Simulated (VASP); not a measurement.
Here is the system:

```
CdS
1.0
    0.00000     2.91323     2.91323
    2.91323     0.00000     2.91323
    2.91323     2.91323     0.00000
Cd S
1 1
Direct
  0.00000   0.00000   0.00000
  0.25000   0.25000   0.25000
```

Level of theory: PBEsol GGA, VASP's PBE PAW potentials (set 64) (plane waves; VASP). Settings: 480 eV cut-off, 10×10×10 Γ-centred mesh, Gaussian smearing of 0.050 eV, potentials Cd S.

Each row applies one change to this cell, which was relaxed at other settings and keeps the small stress of the first row; at a fixed cut-off the stress holds a Pulay part, so it need not integrate to ΔE exactly. Stress is in GPa, positive when the cell is compressed; gaps are those on the k-mesh, and 0.00 means metallic.

| change | ΔE (meV/atom) | σxx | σyy | σzz | largest shear component, with its sign (GPa) | gap (eV) |
|---|---|---|---|---|---|---|
| none | 0.0 | 0.30 | 0.30 | 0.30 | 0.00 | 1.02 |
| shear strain γ_xy = +0.5 % with the ions relaxed | 0.1 | 0.30 | 0.30 | 0.30 | -0.14 | 1.01 |
| shear strain γ_xy = -0.5 % with the ions relaxed | 0.1 | 0.30 | 0.30 | 0.30 | 0.14 | 1.01 |
| shear strain γ_xy = +1.0 % with the ions relaxed | 0.2 | 0.30 | 0.30 | 0.30 | -0.27 | 1.00 |
| shear strain γ_xy = -1.0 % with the ions relaxed | 0.2 | 0.30 | 0.30 | 0.30 | 0.27 | 1.00 |
| shear strain γ_xy = +1.5 % with the ions relaxed | 0.5 | 0.30 | 0.30 | 0.30 | -0.40 | 0.98 |
| shear strain γ_xy = -1.5 % with the ions relaxed | 0.5 | 0.30 | 0.30 | 0.30 | 0.40 | 0.98 |
| shear strain γ_xy = +2.0 % with the ions relaxed | 0.8 | 0.29 | 0.29 | 0.29 | -0.52 | 0.97 |
| shear strain γ_xy = -2.0 % with the ions relaxed | 0.8 | 0.29 | 0.29 | 0.29 | 0.52 | 0.97 |
| shear strain γ_xy = +2.5 % with the ions relaxed | 1.3 | 0.29 | 0.29 | 0.29 | -0.65 | 0.96 |
| shear strain γ_xy = -2.5 % with the ions relaxed | 1.3 | 0.29 | 0.29 | 0.29 | 0.65 | 0.96 |
| shear strain γ_xy = +3.0 % with the ions relaxed | 1.8 | 0.29 | 0.29 | 0.28 | -0.78 | 0.95 |
| shear strain γ_xy = -3.0 % with the ions relaxed | 1.8 | 0.29 | 0.29 | 0.28 | 0.78 | 0.95 |

Failed runs are left out, and for metals the shear rows, which the mesh's noise covers.

The compound is CdS in the zinc blende structure, a metastable form; wurtzite is the usual one.
